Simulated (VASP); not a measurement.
# BiSb (Pm-3m) in VASP: further runs

Runs on BiSb. Level: LDA. Tasks: single point, relaxation of cell and atoms.

All numbers are computed with VASP 6.6.1; they aren't measurements. Logs are shortened: lines on timing, memory, paths and dates and some standing lists are left out, and cuts for length are marked.

**1. The cell of the first run**

It takes space group Pm-3m (No. 221, cubic). Conventional cell: a = 3.806 Å, b = 3.806 Å, c = 3.806 Å, α = 90.00°, β = 90.00°, γ = 90.00°. Within 4.3 Å of Bi (site symmetry m-3m) lie 8 Sb at 3.30 Å and 6 Bi at 3.81 Å. Sb (site symmetry m-3m) has 8 Bi at 3.30 Å and 6 Sb at 3.81 Å within 4.3 Å.

**2. Single point, LDA**

Contents of INCAR:

```
  ALGO = Normal
  EDIFF = 1E-6
  ENCUT = 520
  ISIF = 2
  ISMEAR = 0
  LASPH = True
  LCHARG = True
  LELF = True
  LREAL = False
  LVHAR = True
  LWAVE = False
  NBANDS = 17
  NELM = 60
  PREC = Accurate
  SIGMA = 0.1
```

Contents of KPOINTS:

```
k-points
0
Gamma
  10 10 10
```

Contents of POSCAR:

```
BiSb
1.0
    3.8060647535      0.0000000000      0.0000000000
    0.0000000000      3.8060647535      0.0000000000
    0.0000000000      0.0000000000      3.8060647535
Bi Sb
1 1
Direct
    0.0000000000      0.0000000000      0.0000000000
    0.5000000000      0.5000000000      0.5000000000
```

Potentials or basis: VASP PAW LDA potentials, release 64 (Bi_d, Sb).

Run with:

```
> cat potpaw_LDA.64/Bi_d/POTCAR potpaw_LDA.64/Sb/POTCAR > POTCAR
> mpirun -np 1 vasp_std > vasp.out
```

OUTCAR:

```text
EDIFF = 1E-6
   ENCUT = 520
   ISIF = 2
   ISMEAR = 0
   LASPH = True
   LREAL = False
   NELM = 60
   PREC = Accurate

 ion  position               nearest neighbor table
   1  0.000  0.000  0.000-   2 3.30   2 3.30   2 3.30   2 3.30   2 3.30   2 3.30   2 3.30   2 3.30

   2  0.500  0.500  0.500-   1 3.30   1 3.30   1 3.30   1 3.30   1 3.30   1 3.30   1 3.30   1 3.30

  LATTYP: Found a simple cubic cell.
 ALAT       =     3.8060647535

  Lattice vectors:

 A1 = (   3.8060647535,   0.0000000000,   0.0000000000)
 A2 = (   0.0000000000,   3.8060647535,   0.0000000000)
 A3 = (   0.0000000000,   0.0000000000,   3.8060647535)

Analysis of symmetry for initial positions (statically):
=====================================================================
 Subroutine PRICEL returns:
 Original cell was already a primitive cell.

 Routine SETGRP: Setting up the symmetry group for a
 simple cubic supercell.

 Subroutine GETGRP returns: Found 48 space group operations
 (whereof 48 operations were pure point group operations)
 out of a pool of 48 trial point group operations.

The static configuration has the point symmetry O_h .

Analysis of symmetry for dynamics (positions and initial velocities):
=====================================================================
 Subroutine PRICEL returns:
 Original cell was already a primitive cell.

 Routine SETGRP: Setting up the symmetry group for a
 simple cubic supercell.

 Subroutine GETGRP returns: Found 48 space group operations
 (whereof 48 operations were pure point group operations)
 out of a pool of 48 trial point group operations.

The dynamic configuration has the point symmetry O_h .

 Subroutine INISYM returns: Found 48 space group operations
 (whereof 48 operations are pure point group operations),
 and found     1 'primitive' translations

----------------------------------------------------------------------------------------

                                     Primitive cell

  volume of cell :      55.1351

  direct lattice vectors                    reciprocal lattice vectors
     3.806064753  0.000000000  0.000000000     0.262738567  0.000000000  0.000000000
     0.000000000  3.806064753  0.000000000     0.000000000  0.262738567  0.000000000
     0.000000000  0.000000000  3.806064753     0.000000000  0.000000000  0.262738567

  length of vectors
     3.806064753  3.806064753  3.806064753     0.262738567  0.262738567  0.262738567

  position of ions in fractional coordinates (direct lattice)
     0.000000000  0.000000000  0.000000000
     0.500000000  0.500000000  0.500000000

  ion indices of the primitive-cell ions
   primitive index   ion index
                 1           1
                 2           2

----------------------------------------------------------------------------------------

 KPOINTS: k-points

Automatic generation of k-mesh.
 Grid dimensions read from file:
 generate k-points for:   10   10   10

 Generating k-lattice:

  Cartesian coordinates                     Fractional coordinates (reciprocal lattice)
     0.026273857  0.000000000  0.000000000     0.100000000  0.000000000  0.000000000
     0.000000000  0.026273857  0.000000000     0.000000000  0.100000000  0.000000000
     0.000000000  0.000000000  0.026273857     0.000000000  0.000000000  0.100000000

  Length of vectors
     0.026273857  0.026273857  0.026273857

  Shift w.r.t. Gamma in fractional coordinates (k-lattice)
     0.000000000  0.000000000  0.000000000

 Subroutine IBZKPT returns following result:
 ===========================================

 Found     56 irreducible k-points:

 Following reciprocal coordinates:
            Coordinates               Weight
  0.000000  0.000000  0.000000      1.000000
  0.100000  0.000000  0.000000      6.000000
  0.200000  0.000000  0.000000      6.000000
  0.300000  0.000000  0.000000      6.000000
  0.400000  0.000000  0.000000      6.000000
  0.500000  0.000000  0.000000      3.000000
[... 16 lines left out ...]
  0.200000  0.100000  0.100000     24.000000
  0.300000  0.100000  0.100000     24.000000
 [... further k-points ...]
   k-points           NKPTS =     56   k-points in BZ     NKDIM =     56   number of bands    NBANDS=     17
   number of dos      NEDOS =    301   number of ions     NIONS =      2
   total plane-waves  NPLWV =  21952
   dimension x,y,z NGX =    28 NGY =   28 NGZ =   28
   dimension x,y,z NGXF=    56 NGYF=   56 NGZF=   56
   ions per type =               1   1
   NGX,Y,Z   is equivalent  to a cutoff of  12.23, 12.23, 12.23 a.u.
   NGXF,Y,Z  is equivalent  to a cutoff of  24.46, 24.46, 24.46 a.u.
 SYSTEM =  unknown system
   PREC   = accura    normal or accurate (medium, high low for compatibility)
   ISTART =      0    job   : 0-new  1-cont  2-samecut
   ICHARG =      2    charge: 1-file 2-atom 10-const
   ISPIN  =      1    spin polarized calculation?
   LNONCOLLINEAR =      F non collinear calculations
   LSORBIT =      F    spin-orbit coupling
   LASPH  =      T    aspherical Exc in radial PAW
   ENCUT  =  520.0 eV  38.22 Ry    6.18 a.u.   7.08  7.08  7.08*2*pi/ulx,y,z
   NELM   =     60;   NELMIN=  2; NELMDL= -5     # of ELM steps
   EDIFF  = 0.1E-05   stopping-criterion for ELM
   LREAL  =      F    real-space projection
   EDIFFG = 0.1E-04   stopping-criterion for IOM
   NSW    =      0    number of steps for IOM
   IBRION =     -1    ionic relax: 0-MD 1-quasi-New 2-CG
   NFREE  =      0    steps in history (QN), initial steepest desc. (CG)
   ISIF   =      2    stress and relaxation
   ISYM   =      2    0-nonsym 1-usesym 2-fastsym
   POTIM  = 0.5000    time-step for ionic-motion
   TEBEG  =    0.0;   TEEND  =   0.0 temperature during run
   PSTRESS=    0.0 pullay stress
   NELECT =      20.0000    total number of electrons
   NUPDOWN=      -1.0000    fix difference up-down
   EMIN   =  10.00;   EMAX   =-10.00  energy-range for DOS
   EFERMI =   0.00;   METHOD = LEGACY
   ISMEAR =     0;   SIGMA  =   0.10  broadening in eV -4-tet -1-fermi 0-gaus
   EFERMI_NEDOS =   21; number of points for ismear=-14 and -15
   IALGO  =     38    algorithm
   IMIX   =      4    mixing-type and parameters
     AMIX     =   0.40;   BMIX     =  1.00
     AMIX_MAG =   1.60;   BMIX_MAG =  1.00
  volume/ion in A,a.u.               =      27.57       186.04
  Fermi-wavevector in a.u.,A,eV,Ry     =   1.167550  2.206349 18.547081  1.363172
  Thomas-Fermi vector in A             =   2.304048
   LORBIT       =      0    0 simple, 1 ext, 2 COOP (PROOUT), +10 PAW based schemes
   GGA     = CA    functional components
   LHFCALC =     F    Hartree Fock is set to
   AEXX    =    0.0000 exact exchange contribution
   IVDW    =     0    specifies the selected vdW correction
   LEPSILON=     F    determine dielectric tensor
   LRPA    =     F    only Hartree local field effects (RPA)
 non-spin polarized calculation
 Gauss-broadening in eV      SIGMA  =   0.10
  energy-cutoff  :      520.00
  volume of cell :       55.14
 maximum number of plane-waves:      1503
   NGX = 15   NGY = 15   NGZ = 15

 number of electron      19.9999992 magnetization

 Free energy of the ion-electron system (eV)
  ---------------------------------------------------
  ext. energy  EPLUGINS =         0.00000000
  ---------------------------------------------------
  free energy    TOTEN  =        -9.08965236 eV

  energy without entropy =       -9.07914158  energy(sigma->0) =       -9.08439697

 E-fermi :   8.6650     XC(G=0): -10.6935

 val. band max:        8.6634909734   @ k =   0.2000   0.1000   0.1000
 cond. band min:       8.6755511909   @ k =   0.2000   0.2000   0.2000
 fundamental gap:      0.0120602176
 Fermi energy:         8.6650198244

 k-point     1 :       0.0000    0.0000    0.0000
  band No.  band energies     occupation
      1     -14.3913      2.00000
      2     -14.3913      2.00000
      3     -14.3287      2.00000
      4     -14.3287      2.00000
      5     -14.3287      2.00000
      6      -5.0146      2.00000
[... 9 lines left out ...]
     16      19.7115      0.00000
     17      19.7122      0.00000

 k-point     2 :       0.1000    0.0000    0.0000
  band No.  band energies     occupation
      1     -14.3910      2.00000
      2     -14.3853      2.00000
      3     -14.3307      2.00000
      4     -14.3307      2.00000
      5     -14.3286      2.00000
      6      -4.9145      2.00000
[... 9 lines left out ...]
     16      18.7989      0.00000
     17      18.9939      0.00000

 k-point     3 :       0.2000    0.0000    0.0000
  band No.  band energies     occupation
      1     -14.3904      2.00000
      2     -14.3697      2.00000
      3     -14.3359      2.00000
      4     -14.3359      2.00000
      5     -14.3283      2.00000
      6      -4.6174      2.00000
[... 9 lines left out ...]
     16      17.4104      0.00000
     17      18.8640      0.00000

 k-point     4 :       0.3000    0.0000    0.0000
  band No.  band energies     occupation
      1     -14.3896      2.00000
      2     -14.3504      2.00000
      3     -14.3424      2.00000
      4     -14.3424      2.00000
      5     -14.3279      2.00000
      6      -4.1375      2.00000
[... 9 lines left out ...]
     16      16.3095      0.00000
     17      19.2145      0.00000

 k-point     5 :       0.4000    0.0000    0.0000
  band No.  band energies     occupation
      1     -14.3890      2.00000
      2     -14.3476      2.00000
      3     -14.3476      2.00000
      4     -14.3347      2.00000
      5     -14.3276      2.00000
      6      -3.5303      2.00000
[... 9 lines left out ...]
     16      18.6785      0.00000
     17      19.8612      0.00000

 k-point     6 :       0.5000    0.0000    0.0000
  band No.  band energies     occupation
      1     -14.3888      2.00000
      2     -14.3496      2.00000
      3     -14.3496      2.00000
      4     -14.3287      2.00000
      5     -14.3275      2.00000
      6      -3.1205      2.00000
[... 9 lines left out ...]
     16      20.1727      0.00000
     17      20.4032      0.00000

 k-point     7 :       0.1000    0.1000    0.0000
  band No.  band energies     occupation
      1     -14.3880      2.00000
      2     -14.3822      2.00000
      3     -14.3327      2.00000
      4     -14.3308      2.00000
      5     -14.3303      2.00000
      6      -4.8148      2.00000
[... 9 lines left out ...]
     16      18.0648      0.00000
     17      18.3862      0.00000

 k-point     8 :       0.2000    0.1000    0.0000
  band No.  band energies     occupation
      1     -14.3862      2.00000
      2     -14.3676      2.00000
      3     -14.3382      2.00000
      4     -14.3357      2.00000
      5     -14.3301      2.00000
      6      -4.5189      2.00000
[... 9 lines left out ...]
     16      17.3954      0.00000
     17      18.0532      0.00000
[... 203 lines left out ...]
      1     -14.3728      2.00000
      2     -14.3606      2.00000
      3     -14.3444      2.00000
      4     -14.3439      2.00000
      5     -14.3025      2.00000
      6      -2.3730      2.00000
[... 9 lines left out ...]
     16      16.1587      0.00000
     17      16.8995      0.00000

 k-point    20 :       0.5000    0.4000    0.0000
  band No.  band energies     occupation
      1     -14.3755      2.00000
      2     -14.3591      2.00000
      3     -14.3459      2.00000
      4     -14.3438      2.00000
      5     -14.2976      2.00000
      6      -2.1618      2.00000
[... 9 lines left out ...]
     16      16.2625      0.00000
     17      16.3202      0.00000

 k-point    21 :       0.5000    0.5000    0.0000
  band No.  band energies     occupation
      1     -14.3782      2.00000
      2     -14.3574      2.00000
      3     -14.3455      2.00000
      4     -14.3455      2.00000
      5     -14.2928      2.00000
      6      -2.0153      2.00000
[... 9 lines left out ...]
     16      16.0139      0.00000
     17      16.0139      0.00000

 k-point    22 :       0.1000    0.1000    0.1000
  band No.  band energies     occupation
      1     -14.3820      2.00000
      2     -14.3820      2.00000
      3     -14.3331      2.00000
      4     -14.3323      2.00000
      5     -14.3323      2.00000
      6      -4.7154      2.00000
[... 9 lines left out ...]
     16      18.1564      0.00000
     17      18.1564      0.00000

 k-point    23 :       0.2000    0.1000    0.1000
  band No.  band energies     occupation
      1     -14.3813      2.00000
      2     -14.3662      2.00000
      3     -14.3383      2.00000
      4     -14.3377      2.00000
      5     -14.3321      2.00000
      6      -4.4210      2.00000
[... 9 lines left out ...]
     16      17.6190      0.00000
     17      17.8296      0.00000

 k-point    24 :       0.3000    0.1000    0.1000
  band No.  band energies     occupation
      1     -14.3806      2.00000
      2     -14.3468      2.00000
      3     -14.3448      2.00000
      4     -14.3443      2.00000
      5     -14.3316      2.00000
      6      -3.9473      2.00000
[... 9 lines left out ...]
     16      17.0104      0.00000
     17      17.2954      0.00000

 [... further k-points ...]
[... 5 lines left out ...]
  --------------------------------------------------------------------------------------
  -------------------------------------------------------------------------------------
  Total        0.0507635      0.0507635      0.0507635      0.0000000      0.0000000     -0.0000000
  in kB        1.4751419      1.4751419      1.4751419      0.0000000      0.0000000     -0.0000000
  external PRESSURE =       1.4751419 kB  Pullay stress =       0.0000000 kB

 VOLUME and BASIS-vectors are now :
 -----------------------------------------------------------------------------
  energy-cutoff  :      520.00
  volume of cell :       55.14
      direct lattice vectors                 reciprocal lattice vectors
     3.806064753  0.000000000  0.000000000     0.262738567  0.000000000  0.000000000
     0.000000000  3.806064753  0.000000000     0.000000000  0.262738567  0.000000000
     0.000000000  0.000000000  3.806064753     0.000000000  0.000000000  0.262738567

 POSITION                                       TOTAL-FORCE (eV/Angst)
 -----------------------------------------------------------------------------------
      0.00000      0.00000      0.00000         0.000000      0.000000      0.000000
      1.90303      1.90303      1.90303         0.000000      0.000000      0.000000
 -----------------------------------------------------------------------------------
    total drift:                               -0.000000      0.000000     -0.000000

  FREE ENERGIE OF THE ION-ELECTRON SYSTEM (eV)
  ---------------------------------------------------
  free  energy   TOTEN  =        -9.0896523588 eV

  energy  without entropy=       -9.0791415767  energy(sigma->0) =       -9.08439697
```

It took 18 s on 1 thread of AMD EPYC 9R45 (Zen 5), shared host; peak memory 0.15 GiB.

What came out:

```
Free energy            : -9.0897 eV
Pressure               : 0.1 GPa
Band gap on the k mesh : zero (band 10 reaches 10.08 eV, above the bottom of band 11 at 6.02 eV)
```

Levels at points of the mesh, in eV from the Fermi level:
```
           k point  band 6  band 7  band 8  band 9  band 10  band 11  band 12  band 13  band 14  band 15
(0.00, 0.00, 0.00)  -13.68   -6.80   -2.03   -2.03    -2.03     3.26     3.26     5.59     5.59     5.59
(0.50, 0.00, 0.00)  -11.79  -10.34   -0.73   -0.10     0.70     0.70     0.89     0.89     4.94     5.83
(0.50, 0.50, 0.00)  -10.68   -8.82   -5.62   -5.62     1.41     1.96     3.69     3.69     6.31     6.45
(0.50, 0.50, 0.50)   -9.91   -7.99   -2.76   -2.76    -2.76    -2.65    -2.65    -2.65    14.59    14.59
```

Caveat: spin-orbit coupling is left out, which moves the levels of the heavy elements.

**3. Relaxation of cell and atoms, LDA**

This run uses another cell than the first one, of 30.56 Å³/atom, 1.108 times its volume.

Contents of INCAR:

```
SYSTEM = BiSb
ALGO = Normal
EDIFF = 1E-6
EDIFFG = -0.003
ENCUT = 600
GGA = CA
IBRION = 2
ISIF = 3
ISMEAR = 0
LASPH = .TRUE.
LCHARG = .FALSE.
LREAL = .FALSE.
LWAVE = .FALSE.
NELM = 60
NSW = 100
PREC = Accurate
SIGMA = 0.1
```

Contents of KPOINTS:

```
k-points
0
G
  10 10 10
  0 0 0
```

Contents of POSCAR:

```
BiSb
1.0
    3.9389100000      0.0000000000      0.0000000000
    0.0000000000      3.9389100000      0.0000000000
    0.0000000000      0.0000000000      3.9389100000
Bi Sb
1 1
Direct
    0.0000000000      0.0000000000      0.0000000000
    0.5000000000      0.5000000000      0.5000000000
```

Potentials or basis: VASP PAW LDA potentials, release 64 (Bi_d, Sb).

Run with:

```
> cat potpaw_LDA.64/Bi_d/POTCAR potpaw_LDA.64/Sb/POTCAR > POTCAR
> mpirun -np 1 vasp_std > vasp.out
```

Wall time 48 s (1 thread of AMD EPYC 9R45 (Zen 5), shared host); peak memory 0.18 GiB.

The run converged. Its results:

```
Free energy                            : -9.0901 eV
Relaxed volume                         : 27.65 Å³/atom
Relaxed cell                           : a = 3.810 Å, b = 3.810 Å, c = 3.810 Å, α = 90.00°, β = 90.00°, γ = 90.00°
Space group after relaxing (to 0.05 Å) : Pm-3m (No. 221)
Energy gained by relaxing              : 54.4 meV/atom
Ionic steps                            : 3
Pressure after relaxing                : 0.0 GPa
Band gap on the k mesh                 : zero (band 10 reaches 10.03 eV, above the bottom of band 11 at 5.99 eV)
```

Step by step:
```csv
step,energy change (eV),largest force (eV/Å),pressure (GPa),volume (Å³)
1,0.0000,0.0000,-5.47,61.11
2,-0.0723,0.0000,4.25,52.34
3,-0.1087,0.0000,-0.01,55.30
```

Final structure:
```
Bi Sb
1.0
     3.80976    0.00000    0.00000
     0.00000    3.80976    0.00000
     0.00000    0.00000    3.80976
Bi Sb
1 1
Direct
  0.00000 0.00000 0.00000
  0.50000 0.50000 0.50000
```

Levels at points of the mesh, in eV from the Fermi level:
| k point | band 6 | band 7 | band 8 | band 9 | band 10 | band 11 | band 12 | band 13 | band 14 |
| --- | --- | --- | --- | --- | --- | --- | --- | --- | --- |
| (0.00, 0.00, 0.00) | -13.66 | -6.81 | -2.03 | -2.03 | -2.03 | 3.26 | 3.26 | 5.57 | 5.57 |
| (0.50, 0.00, 0.00) | -11.77 | -10.33 | -0.74 | -0.11 | 0.70 | 0.70 | 0.88 | 0.88 | 4.95 |
| (0.50, 0.50, 0.00) | -10.68 | -8.82 | -5.60 | -5.60 | 1.41 | 1.95 | 3.68 | 3.68 | 6.30 |
| (0.50, 0.50, 0.50) | -9.91 | -7.99 | -2.75 | -2.75 | -2.75 | -2.64 | -2.64 | -2.64 | 14.56 |

Caveat: spin-orbit coupling is left out, which moves the levels of the heavy elements.
